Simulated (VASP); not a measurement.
```
InAs
1.0
    0.00000     3.04509     3.04509
    3.04509     0.00000     3.04509
    3.04509     3.04509     0.00000
In As
1 1
Direct
  0.00000   0.00000   0.00000
  0.25000   0.25000   0.25000
```

Method: PBEsol GGA with spin-orbit coupling, VASP's PBE PAW potentials (set 64) (plane waves; VASP). Numerical set-up: 400 eV cut-off, 9×9×9 Γ-centred mesh, Gaussian smearing of 0.050 eV, potentials In_d As.

The job: InAs (zinc blende), 2 atoms, PBEsol+SOC, static run followed by bands along high-symmetry lines (8 points per segment, six segments), 400 eV, 9×9×9 Γ-centred mesh. Roughly how much core time does it take on a busy server core?

About 6 core-minutes (one run on a shared machine, a rough figure). It had 55 irreducible k-points, 26 bands, up to 2074 plane-wave coefficients per band (both spinor components together) and 13 electronic steps.

The compound is InAs in the zinc blende structure. It was relaxed first.
